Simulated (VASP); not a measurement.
Output of a VASP run:

### OSZICAR
```
       N       E                     dE             d eps       ncg     rms          rms(c)
DAV:   1     0.293658533052E+03    0.29366E+03   -0.25918E+04  7360   0.950E+02
DAV:   2    -0.602098237449E+02   -0.35387E+03   -0.33852E+03  8680   0.216E+02
DAV:   3    -0.786722276156E+02   -0.18462E+02   -0.18124E+02  8672   0.482E+01
DAV:   4    -0.790825769613E+02   -0.41035E+00   -0.40815E+00  8680   0.719E+00
DAV:   5    -0.790956243416E+02   -0.13047E-01   -0.13038E-01  8800   0.112E+00    0.242E+01
DAV:   6    -0.760223053875E+02    0.30733E+01   -0.23318E+01  8440   0.262E+01    0.949E+00
DAV:   7    -0.754804295881E+02    0.54188E+00   -0.35060E+00  8048   0.106E+01    0.551E+00
DAV:   8    -0.753597747075E+02    0.12065E+00   -0.32728E-01  8472   0.213E+00    0.122E+00
DAV:   9    -0.753400013165E+02    0.19773E-01   -0.58379E-02  8352   0.141E+00    0.328E-01
DAV:  10    -0.753403023123E+02   -0.30100E-03   -0.53189E-03  8320   0.290E-01    0.101E-01
DAV:  11    -0.753403078443E+02   -0.55319E-05   -0.67819E-04  8640   0.129E-01    0.236E-02
DAV:  12    -0.753402930421E+02    0.14802E-04   -0.10032E-04  8320   0.550E-02    0.556E-03
DAV:  13    -0.753402934659E+02   -0.42373E-06   -0.87819E-06  8200   0.101E-02
   1 F= -.75340293E+02 E0= -.75340293E+02  d E =-.288397E-15
```

**OUTCAR**
```
------------------------ aborting loop because EDIFF is reached ----------------------------------------
  FORCE on cell =-STRESS in cart. coord.  units (eV):
  Direction    XX          YY          ZZ          XY          YZ          ZX
  --------------------------------------------------------------------------------------
  Total        3.8324002      3.8324002      3.8324002     -0.0000000     -0.0000000      0.0000000
  in kB       29.2153603     29.2153603     29.2153603     -0.0000000     -0.0000000      0.0000000
  external PRESSURE =      29.2153603 kB  Pullay stress =       0.0000000 kB
  volume of cell :      210.17
      direct lattice vectors                 reciprocal lattice vectors
     5.945523000  0.000000000  0.000000000     0.168193782  0.000000000  0.000000000
     0.000000000  5.945523000  0.000000000     0.000000000  0.168193782  0.000000000
     0.000000000  0.000000000  5.945523000     0.000000000  0.000000000  0.168193782
  FREE ENERGIE OF THE ION-ELECTRON SYSTEM (eV)
  ---------------------------------------------------
  free  energy   TOTEN  =       -75.3402934659 eV

  energy  without entropy=      -75.3402934659  energy(sigma->0) =      -75.34029347

 total charge

# of ion       s       p       d       tot
------------------------------------------
    1        1.231   1.468   0.082   2.781
    2        1.231   1.468   0.082   2.781
    3        1.231   1.468   0.082   2.781
    4        1.231   1.468   0.082   2.781
    5        1.231   1.468   0.082   2.781
    6        1.231   1.468   0.082   2.781
    7        1.231   1.468   0.082   2.781
    8        1.231   1.468   0.082   2.781
    9        0.718   0.825   8.036   9.580
   10        0.718   0.825   8.036   9.580
   11        0.718   0.825   8.036   9.580
   12        0.718   0.825   8.036   9.580
--------------------------------------------------
tot         12.719  15.044  32.805  60.568
```
(Selected blocks of OUTCAR.)

File POSCAR:
```
PtAs2
1
    5.9455230000     0.0000000000     0.0000000000
    0.0000000000     5.9455230000     0.0000000000
    0.0000000000     0.0000000000     5.9455230000
As Pt
8 4
Direct
  0.6170000000   0.8830000000   0.1170000000
  0.1170000000   0.6170000000   0.8830000000
  0.6170000000   0.6170000000   0.6170000000
  0.3830000000   0.3830000000   0.3830000000
  0.8830000000   0.1170000000   0.6170000000
  0.8830000000   0.3830000000   0.1170000000
  0.1170000000   0.8830000000   0.3830000000
  0.3830000000   0.1170000000   0.8830000000
  0.0000000000   0.5000000000   0.5000000000
  0.5000000000   0.0000000000   0.5000000000
  0.0000000000   0.0000000000   0.0000000000
  0.5000000000   0.5000000000   0.0000000000
```

**Question.** Write an INCAR and KPOINTS that could have produced this output.

**Answer.** Several could match; the one computed here: the input of the run itself, PBEsol GGA, plane waves, VASP's PBE PAW potentials (set 64).

KPOINTS:
```
Automatic mesh
0
Gamma
10 10 10
0 0 0
```

### INCAR
```
ALGO = Normal
EDIFF = 1E-6
ENCUT = 300
GGA = PS
ISIF = 2
ISMEAR = 0
LASPH = .True.
LCHARG = .False.
LMAXMIX = 6
LORBIT = 11
LREAL = .False.
LWAVE = .False.
NEDOS = 601
NELM = 100
PREC = Accurate
SIGMA = 0.02
SYSTEM = PtAs2
```

POTCAR, in this order: As Pt (PBE.64 set). Program: vasp_std.

At this cut-off the stress carries a Pulay error, which pulls relaxed volumes low.

The structure is a typed PtAs2 crystal. The cell was not relaxed at this level. The run is one of a series of settings (NEDOS = 601, KPOINTS 10×10×10 Γ-centred mesh against the base run), some of them coarse on purpose.
